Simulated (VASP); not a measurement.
Input:

```yaml
crystal:
  lattice:
    - [3.88596, 0.00000, 0.00000]
    - [-1.94298, 3.36534, 0.00000]
    - [0.00000, 0.00000, 13.10977]
  atoms:
    - { symbol: Mn, position: [0.33333, 0.66667, 0.12500], spin: 4.0 }
    - { symbol: Mn, position: [0.66667, 0.33333, 0.62500], spin: 4.0 }
    - { symbol: Mn, position: [0.66667, 0.33333, 0.87500], spin: 4.0 }
    - { symbol: Mn, position: [0.33333, 0.66667, 0.37500], spin: 4.0 }
    - { symbol: Sb, position: [0.00000, 0.00000, 0.00000] }
    - { symbol: Sb, position: [0.00000, 0.00000, 0.50000] }
    - { symbol: Sb, position: [0.33333, 0.66667, 0.75000] }
    - { symbol: Sb, position: [0.66667, 0.33333, 0.25000] }
```

These are PBE GGA, VASP's PBE PAW potentials (set 64) (plane waves; VASP 6.6.1) values and carry that method's errors. Settings: 300 eV cut-off, 4×4×1 Γ-centred mesh shifted by (0.5, 0.5, 0.5), first-order Methfessel-Paxton smearing of 0.14 eV, potentials Mn_pv Sb.

At this cut-off the stress carries a Pulay error, which pulls relaxed volumes low. The moments were started parallel, and other spin orders were not tried in this run.

**Question.** Give the force on each atom (eV/Å).

**Answer.** 
```json
[
 {"atom": "Mn1", "Fx": "0.000", "Fy": "0.000", "Fz": "0.201"},
 {"atom": "Mn2", "Fx": "0.000", "Fy": "0.000", "Fz": "0.201"},
 {"atom": "Mn3", "Fx": "0.000", "Fy": "0.000", "Fz": "-0.201"},
 {"atom": "Mn4", "Fx": "0.000", "Fy": "0.000", "Fz": "-0.201"},
 {"atom": "Sb5", "Fx": "0.000", "Fy": "0.000", "Fz": "0.000"},
 {"atom": "Sb6", "Fx": "0.000", "Fy": "0.000", "Fz": "0.000"},
 {"atom": "Sb7", "Fx": "0.000", "Fy": "0.000", "Fz": "0.000"},
 {"atom": "Sb8", "Fx": "0.000", "Fy": "0.000", "Fz": "0.000"}
]
```

**Question.** Give the stress tensor in GPa (positive for a compressed cell).

**Answer.** 
```
 0.86   0.00   0.00
 0.00   0.86   0.00
 0.00   0.00  -2.72
```
The pressure is its mean diagonal, -0.33 GPa.

The structure was generated: MnSb was put into an ordered model structure, which need not be its known phase. The cell was not relaxed at this level. The k-mesh is coarse (spacing up to 0.48 per Å, 2π included), so the numbers may not be converged in it.
